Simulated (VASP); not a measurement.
Here is a VASP 6.6.1 calculation.

INCAR

```
PREC     = Accurate       # precision mode
ENCUT    = 520            # plane-wave cutoff, eV
EDIFF    = 1E-6           # SCF threshold, eV
ISMEAR   = -1             # smearing method
SIGMA    = 0.02           # smearing width, eV
LREAL    = False          # projectors in reciprocal space
LASPH    = True           # aspherical terms in the spheres
NELM     = 100            # most SCF steps
ALGO     = Fast           # electronic algorithm
ISIF     = 2              # what is computed and relaxed
LWAVE    = False          # write WAVECAR
LCHARG   = False          # write CHGCAR
GGA      = PS             # functional
NBANDS   = 36             # bands
```

File KPOINTS:

```
Automatic mesh
0
Gamma
  6 6 4
```

File POSCAR:

```
TlBi
1.0
    5.3640179030      0.0000000000      0.0000000000
   -2.6820089515      4.6453757704      0.0000000000
    0.0000000000      0.0000000000      6.3087128472
Tl Bi
2 2
Direct
    0.3333333333      0.6666666667      0.2500000000
    0.6666666667      0.3333333333      0.7500000000
    0.6666666667      0.3333333333      0.2500000000
    0.3333333333      0.6666666667      0.7500000000
```

Potentials or basis: VASP PAW PBE potentials, release 64 (Tl_d, Bi_d).

The run is started by

```console
$ cat potpaw_PBE.64/Tl_d/POTCAR potpaw_PBE.64/Bi_d/POTCAR > POTCAR
$ mpirun -np 1 vasp_std > vasp.out
```

(1) Predict the band gap on the k mesh.

(2) What does it give for the pressure?

## Answers

(1) none (metal or under the smearing width).

(2) -1.0 GPa.

Caveat: the PAW data sets were made with another functional, which shifts forces and pressure a little; spin-orbit coupling is left out, which moves the levels of the heavy elements.

Cost: the PBEsol single point behind this (4 atoms in its input) took 94 s of wall time on one MPI rank of AMD EPYC 7R13 (Zen 3). The host was shared with other jobs.
